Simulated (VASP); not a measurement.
Calculation: PBE GGA, VASP's PBE PAW potentials (set 64) (plane waves; VASP 6.6.1).

A VASP calculation is set up with these files.

INCAR:
```
ALGO = Normal
EDIFF = 1E-8
ENCUT = 500
GGA = PE
ISMEAR = 0
LASPH = .True.
LCHARG = .False.
LREAL = .False.
LWAVE = .True.
NELM = 100
PREC = Normal
SIGMA = 0.01
SYSTEM = NaCl
```

**POSCAR**
```
NaCl
1
    0.0000000000     2.7818870000     2.7818870000
    2.7818870000     0.0000000000     2.7818870000
    2.7818870000     2.7818870000     0.0000000000
Na Cl
1 1
Direct
  0.0000000000   0.0000000000   0.0000000000
  0.5000000000   0.5000000000   0.5000000000
```

### KPOINTS
```
Automatic mesh
0
gamma
  4 4 4
0 0 0
```

POTCAR, in this order: Na_sv_GW Cl_GW (PBE.64 set). Program: vasp_std.

What will the output report for the number of irreducible k-points (NKPTS), largest plane-wave count, number of space-group operations, FFT grid (NGX, NGY, NGZ)?

* **number of irreducible k-points (NKPTS)**: 8
* **largest plane-wave count**: 1106
* **number of space-group operations**: 48
* **FFT grid (NGX, NGY, NGZ)**: 24 × 24 × 24

The compound is NaCl in the rock salt structure. This cell is one point of a volume scan, at 0.96 of the reference volume. The k-mesh is coarse (spacing up to 0.49 per Å, 2π included), so energies from this run may not be converged in it; the counts above simply follow from the input.
